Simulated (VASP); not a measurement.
Method: PBE GGA, VASP's PBE PAW potentials (set 64) (plane waves; VASP).

Input for VASP

### INCAR
```
# general
SYSTEM      =  Hf32FO63
PREC        =  Normal
ENCUT       =  400
LREAL       =  Auto   # projection in real space or not
LASPH       =  .True.
ISYM        =  0

# electronic loop
EDIFF       =  1E-6
NELM        =  100   # most electronic steps
NELMIN      =  4
ALGO        =  Fast   # Davidson, then RMM-DIIS
LMAXMIX     =  6   # l cut-off of mixed one-centre charges

# smearing
ISMEAR      =  0   # Gaussian
SIGMA       =  0.05   # width (eV)

# functional
GGA         =  PE

# spin
ISPIN       =  2   # spin-polarised
NUPDOWN     =  1

# output
LWAVE       =  .True.
LCHARG      =  .False.
LORBIT      =  11   # lm-projected

# other
LHYPERFINE  =  .True.
```

KPOINTS:
```
K-points
0
Gamma
 1 1 1
0 0 0
```

POSCAR:
```
Hf32FO63
1
   10.2706259136     0.0000000000    -0.0142666466
    0.0000000000    10.3806340934     0.0000000000
   -1.7810476476     0.0000000000    10.4743597843
Hf O F
32 63 1
Direct
  0.1384168639   0.2280492244   0.3529705624
  0.3612156138   0.2698090995   0.1443435005
  0.3661437449   0.4712433172   0.3922237799
  0.1370371515   0.0218191543   0.1032892891
  0.1374768373   0.2281651147   0.8530789344
  0.3610269945   0.2711742447   0.6467548519
  0.3608938207   0.4790335315   0.8964687979
  0.1373484107   0.0216515339   0.6031626235
  0.1316644254   0.7331298040   0.3460293821
  0.3615322868   0.7714684590   0.1476254996
  0.3618040165   0.9779220539   0.3974430329
  0.1385405107   0.5206723632   0.1033288688
  0.1379097926   0.7285908085   0.8542660495
  0.3669481810   0.7779252954   0.6555915583
  0.3597875660   0.9805567321   0.8987623849
  0.1314862209   0.5169885599   0.6072379513
  0.6405780349   0.2273216595   0.3530607583
  0.8610078957   0.2718818647   0.1464422078
  0.8615632141   0.4791925246   0.3956903740
  0.6378273159   0.0220047619   0.1027977733
  0.6375659181   0.2291062553   0.8534853859
  0.8593564830   0.2699771337   0.6475540796
  0.8613363083   0.4779591980   0.8964972598
  0.6389577216   0.0224042739   0.6035747433
  0.6387607930   0.7287381653   0.3532373589
  0.8580353640   0.7722073297   0.1441957517
  0.8599183412   0.9791327798   0.3966625429
  0.6376821469   0.5214831660   0.1027183642
  0.6404821104   0.7277649126   0.8539677883
  0.8607558811   0.7719011217   0.6468102324
  0.8610600536   0.9787475009   0.8965639441
  0.6385317909   0.5214134374   0.6028327704
  0.2247097261   0.3734291269   0.4891635616
  0.2753529158   0.1287446027   0.0098029197
  0.2765702230   0.1200529289   0.2601136246
  0.2249999862   0.3772520496   0.2383616435
  0.0345938325   0.1676496931   0.1722284142
  0.4667902743   0.3309951913   0.3258454943
  0.4647085845   0.4166673786   0.0774837107
  0.0352215125   0.0813563176   0.4210245916
  0.2232126569   0.3705198037   0.9891192699
  0.2752480883   0.1285351271   0.5101781850
  0.2755172014   0.1216772872   0.7603128452
  0.2221734651   0.3781344560   0.7397864591
  0.0337996890   0.1665778844   0.6711454334
  0.4644051898   0.3344443433   0.8269887270
  0.4652593354   0.4162276578   0.5759668761
  0.0343427451   0.0828655066   0.9217775631
  0.2259723174   0.8623129576   0.4916748907
  0.2762217738   0.6289391543   0.0115816869
  0.2744691352   0.6201007415   0.2654114750
  0.2225568370   0.8795119040   0.2399645675
  0.0330298923   0.6680525651   0.1690953697
  0.4645587604   0.8324165378   0.3291177914
  0.4644045209   0.9168902203   0.0787974197
  0.0427304940   0.5837037353   0.4254546943
  0.2229354426   0.8705547088   0.9910410364
  0.2753951871   0.6211772738   0.7580436908
  0.2238051146   0.8809658199   0.7421927446
  0.0338456189   0.6665327351   0.6729123560
  0.4670152855   0.8358340607   0.8297261485
  0.4652079334   0.9195443355   0.5798870658
  0.0352681234   0.5818578683   0.9215775872
  0.7248709525   0.3710123488   0.4888841367
  0.7757170316   0.1295536845   0.0098984015
  0.7770563652   0.1210041382   0.2600292429
  0.7242091075   0.3798590275   0.2400218527
  0.5354885991   0.1668533719   0.1717654678
  0.9659212028   0.3341931316   0.3289364164
  0.9651459313   0.4170883781   0.0781942466
  0.5348306699   0.0828938824   0.4216398236
  0.7232636764   0.3712465894   0.9897085373
  0.7766628043   0.1288079840   0.5099194725
  0.7756629498   0.1212423784   0.7601290403
  0.7226810318   0.3791987722   0.7393618489
  0.5344772163   0.1676359183   0.6718811038
  0.9642353202   0.3324572107   0.8276196504
  0.9631759654   0.4176150754   0.5800512707
  0.5334054727   0.0843332993   0.9224013590
  0.7228994308   0.8709549728   0.4898956958
  0.7756783686   0.6290503779   0.0094283593
  0.7775578328   0.6211645285   0.2601646270
  0.7221600757   0.8793397524   0.2394230941
  0.5345316014   0.6664717049   0.1726466610
  0.9624060066   0.8337947565   0.3254213972
  0.9637684406   0.9176577033   0.0781604254
  0.5344856411   0.5825591432   0.4215053982
  0.7227421914   0.8708433349   0.9893973062
  0.7766753392   0.6291053182   0.5097588684
  0.7760179080   0.6205304495   0.7599552416
  0.7231663369   0.8794142634   0.7398167785
  0.5340442107   0.6669512378   0.6723958815
  0.9646776890   0.8329302410   0.8282892486
  0.9651394085   0.9159408200   0.5770448028
  0.5336862192   0.5844349767   0.9221043768
  0.2867703309   0.6255348742   0.5159397212
```

POTCAR, in this order: Hf O F (PBE.64 set). Program: vasp_gam. Read from the step before: WAVECAR. The INCAR's line for the spin-polarised start is left out here.

Question: What will the output report for the largest plane-wave count and the FFT grid (NGX, NGY, NGZ)?

Answer: 
largest plane-wave count: 10145
FFT grid (NGX, NGY, NGZ): 50 × 54 × 54

The cell is a 2 × 2 × 2 supercell of monoclinic HfO2 (P2_1/c) with one oxygen replaced by fluorine (F_O4), in the neutral state.
